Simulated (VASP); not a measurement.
Calculation: PBE GGA, VASP's PBE PAW potentials (set 64) (plane waves; VASP).

Input for VASP

**POSCAR**
```
VN
2.0624650
  0.0000000000   1.0000000000   1.0000000000
  1.0000000000   0.0000000000   1.0000000000
  1.0000000000   1.0000000000   0.0000000000
V N
1 1
Direct
  0.0000000000   0.0000000000   0.0000000000
  0.5000000000   0.5000000000   0.5000000000
```

**KPOINTS**
```
Automatic mesh
0
Gamma
27 27 27
0 0 0
```

INCAR:
```
SYSTEM  =  VN
PREC  =  Accurate; ENCUT  =  400; LREAL  =  F
LASPH  =  T
EDIFF  =  1E-6; NELM  =  100; ALGO  =  Normal
LMAXMIX  =  4
ISMEAR  =  1; SIGMA  =  0.05
GGA  =  PE
ISIF  =  2
LWAVE  =  F; LCHARG  =  F
```

POTCAR, in this order: V_sv N (PBE.64 set). Program: vasp_std.

At this cut-off the stress carries a Pulay error, which pulls relaxed volumes low. Gaps are read on the run's mesh, which can miss a band edge.

Question: Estimate the energy per atom (σ→0), pressure, band gap (on the k-mesh).

Answer: 
The energy per atom (σ→0) is -9.648 eV/atom, the band gap (on the k-mesh) comes out as none (metal, semimetal or under 0.01 eV) and the pressure is -6.63 GPa.

### OSZICAR
```
...
DAV:   8    -0.193242851588E+02    0.12401E+00   -0.87188E-01 15700   0.138E+01    0.143E+00
DAV:   9    -0.192970331286E+02    0.27252E-01   -0.73348E-02 16758   0.394E+00    0.341E-01
DAV:  10    -0.192962618722E+02    0.77126E-03   -0.53929E-03 15270   0.922E-01    0.314E-01
DAV:  11    -0.192959954537E+02    0.26642E-03   -0.16684E-03 14755   0.557E-01    0.127E-01
DAV:  12    -0.192959945836E+02    0.87008E-06   -0.37678E-04 14740   0.268E-01    0.720E-02
DAV:  13    -0.192959766625E+02    0.17921E-04   -0.60071E-05 14650   0.108E-01    0.553E-03
DAV:  14    -0.192959767437E+02   -0.81170E-07   -0.95294E-07  9890   0.120E-02
   1 F= -.19295977E+02 E0= -.19295847E+02  d E =-.388535E-03
```

The structure comes from a computed database's VN entry; how it stands against other phases isn't given here. The cell was not relaxed at this level. The run is one of a series of settings (KPOINTS 27×27×27 Γ-centred mesh against the base run), some of them coarse on purpose. The run is not spin-polarised, so no magnetic state was tried. VASP warned that the highest band is occupied, so more bands are needed.
